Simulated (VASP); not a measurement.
# BCH₃ClOF: constrained RPA: how the levels kept from screening move one pair's Coulomb integrals

BCH₃ClOF, molecule in box, 8 atoms in the cell. PBE, constrained RPA for the effective Coulomb interaction; PAW potentials B_GW, C_GW, O_GW, F_GW, Cl_GW, H_GW (PBE set).

Room added around the molecule (Å): 8; Target states: HOMO and LUMO; Empty bands asked for: 383; Cutoff of the response function (eV): 80.

## Input

INCAR.step1:
```
ALGO = Normal
EDIFF = 1E-7
ENCUT = 490
GGA = PE
ISMEAR = -1
LASPH = T
LCHARG = F
LWAVE = T
NELM = 150
PREC = Accurate
SIGMA = 0.02
```

INCAR.step2, as INCAR.step1 but for:
```
- NELM = 150
+ LOPTICS = T
+ NBANDS = 398
+ NELM = 40
+ NELMIN = 12
```

INCAR.step3:
```
ALGO = CRPA
ENCUT = 490
ENCUTGW = 80
GGA = PE
ISMEAR = -1
LASPH = T
LCHARG = F
LOCALIZED_BASIS = BLOCH
LWAVE = F
NBANDS = 400
NTARGET_STATES = 15 16
PREC = Accurate
PRECFOCK = Fast
SIGMA = 0.02
```

INCAR.step4, as INCAR.step3 but for:
```
+ NCRPA_BANDS = 15 16
```

INCAR.step5 to INCAR.step6 change the same tag again: NCRPA_BANDS = 14 15 16 17, 13 14 15 16 17 18.

KPOINTS:
```
k-points
0
Gamma
  1 1 1
```

POSCAR:
```
BH3CClOF
1.0
   10.5400000000      0.0000000000      0.0000000000
    0.0000000000     10.9700000000      0.0000000000
    0.0000000000      0.0000000000     11.0100000000
B C O F Cl H
1 1 1 1 1 3
Direct
    0.4264753300      0.5745442100      0.5322070900
    0.5358396600      0.4868869600      0.4989918300
    0.4192267500      0.4170054700      0.4837148100
    0.6067789300      0.4334594300      0.5855313400
    0.6204791300      0.4899772100      0.3631425900
    0.3980313000      0.5796763900      0.6368574100
    0.3795208700      0.6354831400      0.4553042700
    0.4112096700      0.3645168600      0.5539327900
```

Commands (each step's output is kept before the next begins):
```
cat potpaw_PBE.64/B_GW/POTCAR potpaw_PBE.64/C_GW/POTCAR potpaw_PBE.64/O_GW/POTCAR potpaw_PBE.64/F_GW/POTCAR potpaw_PBE.64/Cl_GW/POTCAR potpaw_PBE.64/H_GW/POTCAR > POTCAR
cp INCAR.step1 INCAR
mpirun -np 4 vasp_std > vasp.out
cp INCAR.step2 INCAR
mpirun -np 4 vasp_std > vasp.out
cp INCAR.step3 INCAR
mpirun -np 4 vasp_std > vasp.out
rm WFULL*.tmp
cp INCAR.step4 INCAR
mpirun -np 4 vasp_std > vasp.out
rm WFULL*.tmp
cp INCAR.step5 INCAR
mpirun -np 4 vasp_std > vasp.out
rm WFULL*.tmp
cp INCAR.step6 INCAR
mpirun -np 4 vasp_std > vasp.out
```

## Result

- Smallest screened Coulomb mean in the table (eV): 6.12
- Largest (eV): 6.14

The same integrals with different levels kept from screening:

| Transitions left out of the screening | Number of target states | Screened Coulomb mean (eV) | Screened exchange between states (eV) | Bare exchange between states (eV) |
|---|---|---|---|---|
| nothing | 2 | 6.12 | 0.16 | 0.27 |
| HOMO and LUMO (bands 15 to 16) | 2 | 6.12 | 0.17 | 0.27 |
| HOMO-1 to LUMO+1 (bands 14 to 17) | 2 | 6.13 | 0.17 | 0.27 |
| HOMO-2 to LUMO+2 (bands 13 to 18) | 2 | 6.14 | 0.17 | 0.27 |

Target levels:

| Band | Energy (eV) | Occupation |
|---|---|---|
| 15 | -6.86 | 1.00 |
| 16 | -1.11 | 0.00 |

VASP 6.6.1 took 521 s on 4 cores (Intel Xeon Platinum 8259CL @ 2.50GHz (Skylake/Cascade Lake)), a shared host.
